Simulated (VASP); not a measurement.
Calculation: LDA (Ceperley-Alder, Perdew-Zunger), VASP's LDA PAW potentials (set 64) (plane waves; VASP 6.6.1).

A VASP calculation is set up with these files.

**INCAR**
```
SYSTEM = LiC
PREC = Accurate
ENCUT = 520
EDIFF = 1E-7
NELM = 100
ALGO = Normal
LREAL = .FALSE.
LASPH = .TRUE.
ISMEAR = 0
SIGMA = 0.05
LWAVE = .FALSE.
LCHARG = .FALSE.
LORBIT = 11
ICHARG = 11
```

File KPOINTS:
```
k-points along high-symmetry lines
8
Line-mode
Reciprocal
  0.000000   0.000000   0.000000 ! GAMMA
  0.500000   0.500000  -0.500000 ! X

  0.500000   0.500000  -0.500000 ! X
  0.363480   0.636520  -0.363480 ! F_2

 -0.363480   0.363480   0.363480 ! SIGMA_0
  0.000000   0.000000   0.000000 ! GAMMA

  0.000000   0.000000   0.000000 ! GAMMA
  0.452863  -0.452863   0.452863 ! Y_0

  0.547137   0.452863  -0.452863 ! U_0
  0.500000   0.500000  -0.500000 ! X

  0.000000   0.000000   0.000000 ! GAMMA
  0.000000   0.500000   0.000000 ! R

  0.000000   0.500000   0.000000 ! R
  0.250000   0.250000   0.250000 ! W

  0.250000   0.250000   0.250000 ! W
  0.500000   0.000000   0.000000 ! S

  0.500000   0.000000   0.000000 ! S
  0.000000   0.000000   0.000000 ! GAMMA

  0.000000   0.000000   0.000000 ! GAMMA
  0.000000   0.000000   0.500000 ! T

  0.000000   0.000000   0.500000 ! T
  0.250000   0.250000   0.250000 ! W
```

File POSCAR:
```
LiC
1
   -1.7515309124     2.3698010018     2.5951355517
    1.7515309124    -2.3698010018     2.5951355517
    1.7515309124     2.3698010018    -2.5951355517
Li C
2 2
Direct
  0.7390656121   0.2390656121   0.5000000000
  0.2609343879   0.7609343879   0.5000000000
  0.8681251592   0.0000000000   0.8681251592
  0.1318748408   0.0000000000   0.1318748408
```

POTCAR, in this order: Li_sv C (LDA.64 set). Program: vasp_std. Read from the step before: CHGCAR.

What VASP printed:

OSZICAR:
```
       N       E                     dE             d eps       ncg     rms          rms(c)
DAV:   1     0.357902196027E+02    0.35790E+02   -0.65306E+03  1936   0.126E+03
DAV:   2    -0.169753323179E+02   -0.52766E+02   -0.50031E+02  2360   0.220E+02
DAV:   3    -0.236949896227E+02   -0.67197E+01   -0.66924E+01  3499   0.593E+01
DAV:   4    -0.239446396651E+02   -0.24965E+00   -0.24947E+00  2622   0.126E+01
DAV:   5    -0.239500435218E+02   -0.54039E-02   -0.54036E-02  2951   0.167E+00
DAV:   6    -0.239501425026E+02   -0.98981E-04   -0.98980E-04  2545   0.204E-01
DAV:   7    -0.239501448097E+02   -0.23071E-05   -0.23071E-05  3017   0.286E-02
DAV:   8    -0.239501448702E+02   -0.60502E-07   -0.60514E-07  2409   0.417E-03
   1 F= -.23950145E+02 E0= -.23950145E+02  d E =-.608669E-24
```

**OUTCAR**
```
 val. band max:        0.1791210800   @ k =   0.2500   0.2500   0.2500

 cond. band min:       3.2216244224   @ k =   0.0000   0.0000   0.0000



 k-point     1 :       0.0000    0.0000    0.0000
  band No.  band energies     occupation
      1     -41.8019      2.00000
      2     -41.7316      2.00000
      3     -12.0334      2.00000
      4      -1.8126      2.00000
      5      -1.7555      2.00000
      6      -0.1990      2.00000
      7      -0.0785      2.00000
      8       3.2216      0.00000
      9       6.6956      0.00000
     10       8.2605      0.00000
     11      10.2575      0.00000

 k-point     2 :       0.0714    0.0714   -0.0714
  band No.  band energies     occupation
      1     -41.7997      2.00000
      2     -41.7335      2.00000
      3     -12.0147      2.00000
      4      -1.9260      2.00000
      5      -1.8858      2.00000
      6      -0.1499      2.00000
      7      -0.1323      2.00000
      8       3.4787      0.00000
      9       6.7522      0.00000
     10       8.3311      0.00000
     11      10.3392      0.00000

 k-point     3 :       0.1429    0.1429   -0.1429
  band No.  band energies     occupation
      1     -41.7937      2.00000
      2     -41.7390      2.00000
      3     -11.9623      2.00000
      4      -2.3382      2.00000
      5      -2.0475      2.00000
      6      -0.2797      2.00000
      7      -0.0640      2.00000
      8       4.1449      0.00000
      9       6.9154      0.00000
     10       8.5200      0.00000
     11      10.4593      0.00000

 k-point     4 :       0.2143    0.2143   -0.2143
  band No.  band energies     occupation
      1     -41.7852      2.00000
      2     -41.7468      2.00000
      3     -11.8860      2.00000
      4      -2.8237      2.00000
      5      -2.1990      2.00000
      6      -0.4849      2.00000
      7      -0.0454      2.00000
      8       5.0368      0.00000
      9       7.1655      0.00000
     10       8.7278      0.00000
...
```

The density is held fixed in this step, so its total energy and stress have no physical meaning.

The structure comes from a computed database's LiC entry (Immm); how it stands against other phases isn't given here. It was relaxed first, which changed the volume by -6 %.
